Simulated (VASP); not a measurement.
# LuP (F-43m) in VASP: a series of runs

Aim: see how the results for LuP move with the level of theory and the settings. Levels: PBE, PBE+D3(BJ). Tasks: single point.

All numbers are computed with VASP 6.6.1; they aren't measurements. Logs are shortened: lines on timing, memory, paths and dates and some standing lists are left out, and cuts for length are marked.

**1. The cell of the first run**

Symmetry: F-43m, No. 216, cubic system. Conventional cell: a = 6.124 Å, b = 6.124 Å, c = 6.124 Å, α = 90.00°, β = 90.00°, γ = 90.00°. Within 3.5 Å of Lu (site symmetry -43m) lie 4 P at 2.65 Å. Within 3.5 Å of P (site symmetry -43m) lie 4 Lu at 2.65 Å.

**2. Single point, PBE**

The input, INCAR:

```
SYSTEM = LuP
PREC = Accurate ; ENCUT = 600
EDIFF = 1E-6 ; ISMEAR = 0
SIGMA = 0.05 ; LREAL = .False.
LASPH = .True. ; NELM = 120
ALGO = Normal ; ISIF = 2
LWAVE = .False. ; LCHARG = .True.
GGA = PE ; LELF = .True.
LVHAR = .True. ; NBANDS = 22
GGA_COMPAT = .False.
```

The input, KPOINTS:

```
regular mesh
0
Gamma
  6 6 6
  0 0 0
```

The input, POSCAR:

```
LuP
1.0
    0.0000000000      3.0619656056      3.0619656056
    3.0619656056      0.0000000000      3.0619656056
    3.0619656056      3.0619656056      0.0000000000
Lu P
1 1
Direct
    0.0000000000      0.0000000000      0.0000000000
    0.2500000000      0.2500000000      0.2500000000
```

Potentials or basis: VASP PAW PBE potentials, release 64 (Lu, P).

Command:

```sh
> cat potpaw_PBE.64/Lu/POTCAR potpaw_PBE.64/P/POTCAR > POTCAR
> mpirun -np 1 vasp_std > vasp.out
```

OUTCAR:

```text
SYSTEM = LuP
   PREC = Accurate
   ENCUT = 600
   EDIFF = 1E-6
   ISMEAR = 0
   LREAL = .False.
   LASPH = .True.
   NELM = 120
   ISIF = 2
   GGA = PE

 ion  position               nearest neighbor table
   1  0.000  0.000  0.000-   2 2.65   2 2.65   2 2.65   2 2.65
   2  0.250  0.250  0.250-   1 2.65   1 2.65   1 2.65   1 2.65

  LATTYP: Found a face centered cubic cell.
 ALAT       =     6.1239312112

  Lattice vectors:

 A1 = (   0.0000000000,   3.0619656056,   3.0619656056)
 A2 = (   3.0619656056,   0.0000000000,   3.0619656056)
 A3 = (   3.0619656056,   3.0619656056,   0.0000000000)

Analysis of symmetry for initial positions (statically):
=====================================================================
 Subroutine PRICEL returns:
 Original cell was already a primitive cell.

 Routine SETGRP: Setting up the symmetry group for a
 face centered cubic supercell.

 Subroutine GETGRP returns: Found 24 space group operations
 (whereof 24 operations were pure point group operations)
 out of a pool of 48 trial point group operations.

The static configuration has the point symmetry T_d .

Analysis of symmetry for dynamics (positions and initial velocities):
=====================================================================
 Subroutine PRICEL returns:
 Original cell was already a primitive cell.

 Routine SETGRP: Setting up the symmetry group for a
 face centered cubic supercell.

 Subroutine GETGRP returns: Found 24 space group operations
 (whereof 24 operations were pure point group operations)
 out of a pool of 48 trial point group operations.

The dynamic configuration has the point symmetry T_d .

 Subroutine INISYM returns: Found 24 space group operations
 (whereof 24 operations are pure point group operations),
 and found     1 'primitive' translations

----------------------------------------------------------------------------------------

                                     Primitive cell

  volume of cell :      57.4157

  direct lattice vectors                    reciprocal lattice vectors
     0.000000000  3.061965606  3.061965606    -0.163293800  0.163293800  0.163293800
     3.061965606  0.000000000  3.061965606     0.163293800 -0.163293800  0.163293800
     3.061965606  3.061965606  0.000000000     0.163293800  0.163293800 -0.163293800

  length of vectors
     4.330273287  4.330273287  4.330273287     0.282833159  0.282833159  0.282833159

  position of ions in fractional coordinates (direct lattice)
     0.000000000  0.000000000  0.000000000
     0.250000000  0.250000000  0.250000000

  ion indices of the primitive-cell ions
   primitive index   ion index
                 1           1
                 2           2

----------------------------------------------------------------------------------------

 KPOINTS: regular mesh

Automatic generation of k-mesh.
 Grid dimensions read from file:
 generate k-points for:    6    6    6

 Generating k-lattice:

  Cartesian coordinates                     Fractional coordinates (reciprocal lattice)
    -0.027215633  0.027215633  0.027215633     0.166666667  0.000000000  0.000000000
     0.027215633 -0.027215633  0.027215633     0.000000000  0.166666667  0.000000000
     0.027215633  0.027215633 -0.027215633     0.000000000  0.000000000  0.166666667

  Length of vectors
     0.047138860  0.047138860  0.047138860

  Shift w.r.t. Gamma in fractional coordinates (k-lattice)
     0.000000000  0.000000000  0.000000000

 Subroutine IBZKPT returns following result:
 ===========================================

 Found     16 irreducible k-points:

 Following reciprocal coordinates:
            Coordinates               Weight
  0.000000  0.000000  0.000000      1.000000
  0.166667  0.000000  0.000000      8.000000
  0.333333  0.000000  0.000000      8.000000
  0.500000  0.000000  0.000000      4.000000
  0.166667  0.166667  0.000000      6.000000
  0.333333  0.166667  0.000000     24.000000
[... 8 lines left out ...]
 -0.333333  0.333333  0.166667     24.000000
 -0.333333  0.500000  0.166667     12.000000
   k-points           NKPTS =     16   k-points in BZ     NKDIM =     16   number of bands    NBANDS=     22
   number of dos      NEDOS =    301   number of ions     NIONS =      2
   total plane-waves  NPLWV =  46656
   dimension x,y,z NGX =    36 NGY =   36 NGZ =   36
   dimension x,y,z NGXF=    72 NGYF=   72 NGZF=   72
   ions per type =               1   1
   NGX,Y,Z   is equivalent  to a cutoff of  13.82, 13.82, 13.82 a.u.
   NGXF,Y,Z  is equivalent  to a cutoff of  27.64, 27.64, 27.64 a.u.
 SYSTEM =  LuP
   PREC   = accura    normal or accurate (medium, high low for compatibility)
   ISTART =      0    job   : 0-new  1-cont  2-samecut
   ICHARG =      2    charge: 1-file 2-atom 10-const
   ISPIN  =      1    spin polarized calculation?
   LNONCOLLINEAR =      F non collinear calculations
   LSORBIT =      F    spin-orbit coupling
   LASPH  =      T    aspherical Exc in radial PAW
   ENCUT  =  600.0 eV  44.10 Ry    6.64 a.u.   8.65  8.65  8.65*2*pi/ulx,y,z
   NELM   =    120;   NELMIN=  2; NELMDL= -5     # of ELM steps
   EDIFF  = 0.1E-05   stopping-criterion for ELM
   LREAL  =      F    real-space projection
   EDIFFG = 0.1E-04   stopping-criterion for IOM
   NSW    =      0    number of steps for IOM
   IBRION =     -1    ionic relax: 0-MD 1-quasi-New 2-CG
   NFREE  =      0    steps in history (QN), initial steepest desc. (CG)
   ISIF   =      2    stress and relaxation
   ISYM   =      2    0-nonsym 1-usesym 2-fastsym
   POTIM  = 0.5000    time-step for ionic-motion
   TEBEG  =    0.0;   TEEND  =   0.0 temperature during run
   PSTRESS=    0.0 pullay stress
   NELECT =      30.0000    total number of electrons
   NUPDOWN=      -1.0000    fix difference up-down
   EMIN   =  10.00;   EMAX   =-10.00  energy-range for DOS
   EFERMI =   0.00;   METHOD = LEGACY
   ISMEAR =     0;   SIGMA  =   0.05  broadening in eV -4-tet -1-fermi 0-gaus
   EFERMI_NEDOS =   21; number of points for ismear=-14 and -15
   IALGO  =     38    algorithm
   IMIX   =      4    mixing-type and parameters
     AMIX     =   0.40;   BMIX     =  1.00
     AMIX_MAG =   1.60;   BMIX_MAG =  1.00
  volume/ion in A,a.u.               =      28.71       193.73
  Fermi-wavevector in a.u.,A,eV,Ry     =   1.318575  2.491746 23.655645  1.738641
  Thomas-Fermi vector in A             =   2.448535
   LORBIT       =      0    0 simple, 1 ext, 2 COOP (PROOUT), +10 PAW based schemes
   GGA     = PE    functional components
   LHFCALC =     F    Hartree Fock is set to
   AEXX    =    0.0000 exact exchange contribution
   IVDW    =     0    specifies the selected vdW correction
   LEPSILON=     F    determine dielectric tensor
   LRPA    =     F    only Hartree local field effects (RPA)
 non-spin polarized calculation
 Gauss-broadening in eV      SIGMA  =   0.05
  energy-cutoff  :      600.00
  volume of cell :       57.42
 maximum number of plane-waves:      1936
 NGX is ok and might be reduce to    36
   NGX = 17   NGY = 17   NGZ = 17

 number of electron      29.9999997 magnetization

 Free energy of the ion-electron system (eV)
  ---------------------------------------------------
  ext. energy  EPLUGINS =         0.00000000
  ---------------------------------------------------
  free energy    TOTEN  =       -11.95945381 eV

  energy without entropy =      -11.95945381  energy(sigma->0) =      -11.95945381

 E-fermi :   1.3953     XC(G=0):  -9.1950

 val. band max:        1.0907718787   @ k =   0.5000   0.5000   0.0000
 cond. band min:       2.7515842190   @ k =   0.5000   0.5000   0.0000
 fundamental gap:      1.6608123404
 Fermi energy:         1.3952991485

 k-point     1 :       0.0000    0.0000    0.0000
  band No.  band energies     occupation
      1     -53.9395      2.00000
      2     -24.6061      2.00000
      3     -24.6061      2.00000
      4     -24.6061      2.00000
      5      -7.8760      2.00000
      6      -2.6571      2.00000
[... 14 lines left out ...]
     21       8.6914      0.00000
     22      10.4432      0.00000

 k-point     2 :       0.1667    0.0000    0.0000
  band No.  band energies     occupation
      1     -53.9392      2.00000
      2     -24.6215      2.00000
      3     -24.6084      2.00000
      4     -24.6084      2.00000
      5      -7.6783      2.00000
      6      -2.6574      2.00000
[... 14 lines left out ...]
     21       8.9504      0.00000
     22       9.1953      0.00000

 k-point     3 :       0.3333    0.0000    0.0000
  band No.  band energies     occupation
      1     -53.9387      2.00000
      2     -24.6519      2.00000
      3     -24.6128      2.00000
      4     -24.6128      2.00000
      5      -7.2530      2.00000
      6      -2.6551      2.00000
[... 14 lines left out ...]
     21       7.8646      0.00000
     22       9.3605      0.00000

 k-point     4 :       0.5000    0.0000    0.0000
  band No.  band energies     occupation
      1     -53.9384      2.00000
      2     -24.6670      2.00000
      3     -24.6150      2.00000
      4     -24.6150      2.00000
      5      -7.0229      2.00000
      6      -2.6546      2.00000
[... 14 lines left out ...]
     21       6.8541      0.00000
     22      11.1738      0.00000

 k-point     5 :       0.1667    0.1667    0.0000
  band No.  band energies     occupation
      1     -53.9391      2.00000
      2     -24.6217      2.00000
      3     -24.6116      2.00000
      4     -24.6116      2.00000
      5      -7.6115      2.00000
      6      -2.6590      2.00000
[... 217 lines left out ...]
 k-point    14 :       0.5000    0.3333    0.1667
  band No.  band energies     occupation
      1     -53.9383      2.00000
      2     -24.6538      2.00000
      3     -24.6299      2.00000
      4     -24.6198      2.00000
      5      -6.9574      2.00000
      6      -2.6759      2.00000
[... 14 lines left out ...]
     21       8.6471      0.00000
     22       9.8720      0.00000

 k-point    15 :      -0.3333    0.3333    0.1667
  band No.  band energies     occupation
      1     -53.9381      2.00000
      2     -24.6570      2.00000
      3     -24.6365      2.00000
      4     -24.6230      2.00000
      5      -6.8010      2.00000
      6      -2.6864      2.00000
[... 14 lines left out ...]
     21       8.9848      0.00000
     22      10.6275      0.00000

 k-point    16 :      -0.3333    0.5000    0.1667
  band No.  band energies     occupation
      1     -53.9381      2.00000
      2     -24.6595      2.00000
      3     -24.6355      2.00000
      4     -24.6279      2.00000
      5      -6.7233      2.00000
      6      -2.6919      2.00000
[... 14 lines left out ...]
     21      10.4696      0.00000
     22      10.7499      0.00000

------------------------ aborting loop because EDIFF is reached ----------------------------------------

  FORCE on cell =-STRESS in cart. coord.  units (eV):
  Direction    XX          YY          ZZ          XY          YZ          ZX
  --------------------------------------------------------------------------------------
  -------------------------------------------------------------------------------------
  Total        0.4807335      0.4807335      0.4807335     -0.0000000     -0.0000000      0.0000000
  in kB       13.4147960     13.4147960     13.4147960     -0.0000000     -0.0000000      0.0000000
  external PRESSURE =      13.4147960 kB  Pullay stress =       0.0000000 kB

 VOLUME and BASIS-vectors are now :
 -----------------------------------------------------------------------------
  energy-cutoff  :      600.00
  volume of cell :       57.42
      direct lattice vectors                 reciprocal lattice vectors
     0.000000000  3.061965606  3.061965606    -0.163293800  0.163293800  0.163293800
     3.061965606  0.000000000  3.061965606     0.163293800 -0.163293800  0.163293800
     3.061965606  3.061965606  0.000000000     0.163293800  0.163293800 -0.163293800

 POSITION                                       TOTAL-FORCE (eV/Angst)
 -----------------------------------------------------------------------------------
      0.00000      0.00000      0.00000        -0.000000      0.000000     -0.000000
      1.53098      1.53098      1.53098         0.000000      0.000000      0.000000
 -----------------------------------------------------------------------------------
    total drift:                                0.000000      0.000000      0.000000

  FREE ENERGIE OF THE ION-ELECTRON SYSTEM (eV)
  ---------------------------------------------------
  free  energy   TOTEN  =       -11.9594538062 eV

  energy  without entropy=      -11.9594538062  energy(sigma->0) =      -11.95945381
```

It took 52 s on 1 thread of Intel Xeon 8259CL, shared host; peak memory 0.22 GiB.

What came out:

```yaml
Free_energy: -11.9595 eV
Pressure: 1.3 GPa
Band_gap_on_the_k_mesh: 1.66 eV
```

Caveat: spin-orbit coupling is left out, which moves the levels of the heavy elements. A k mesh can miss the band edges.

**3. Single point, PBE (28.92 Å³/atom)**

This run uses another cell than the first one, of 28.92 Å³/atom.

The input, INCAR:

```
SYSTEM = LuP
PREC     = Accurate       ! precision mode
ENCUT    = 600            ! plane-wave cutoff, eV
EDIFF    = 1E-6           ! SCF threshold, eV
ISMEAR   = 0              ! smearing method
SIGMA    = 0.05           ! smearing width, eV
LREAL    = .False.        ! projectors in reciprocal space
LASPH    = .True.         ! aspherical terms in the spheres
NELM     = 120            ! most SCF steps
ALGO     = Normal         ! electronic algorithm
ISIF     = 2              ! what is computed and relaxed
LWAVE    = .False.        ! write WAVECAR
LCHARG   = .False.        ! write CHGCAR
GGA      = PE             ! functional
NBANDS   = 22             ! bands
GGA_COMPAT= .False.
```

KPOINTS is that of step 2.

The input, POSCAR:

```
LuP
1.0
    0.0000000000      3.0693741881      3.0693741881
    3.0693741881      0.0000000000      3.0693741881
    3.0693741881      3.0693741881      0.0000000000
Lu P
1 1
Direct
    0.0000000000      0.0000000000      0.0000000000
    0.2500000000      0.2500000000      0.2500000000
```

Potentials or basis: VASP PAW PBE potentials, release 64 (Lu, P).

Command:

```sh
> cat potpaw_PBE.64/Lu/POTCAR potpaw_PBE.64/P/POTCAR > POTCAR
> mpirun -np 1 vasp_std > vasp.out
```

It took 58 s on 1 thread of Intel Xeon 8259CL, shared host; peak memory 0.22 GiB.

The run converged. Its results:

```yaml
Free_energy: -11.9623 eV
Pressure: 0.9 GPa
Band_gap_on_the_k_mesh: 1.67 eV
```

Levels at points of the mesh, in eV from the valence-band top:
| k point | band 13 | band 14 | band 15 | band 16 | band 17 | band 18 |
| --- | --- | --- | --- | --- | --- | --- |
| (0.00, 0.00, 0.00) | -0.72 | -0.72 | -0.72 | 3.08 | 3.85 | 3.85 |
| (0.50, 0.00, 0.00) | -2.12 | -0.43 | -0.43 | 3.68 | 4.26 | 4.26 |
| (0.50, 0.50, 0.00) | -2.37 | 0.00 | 0.00 | 1.67 | 3.31 | 5.13 |

Caveat: spin-orbit coupling is left out, which moves the levels of the heavy elements. A k mesh can miss the band edges.

(Continued in part 2 of 2.)
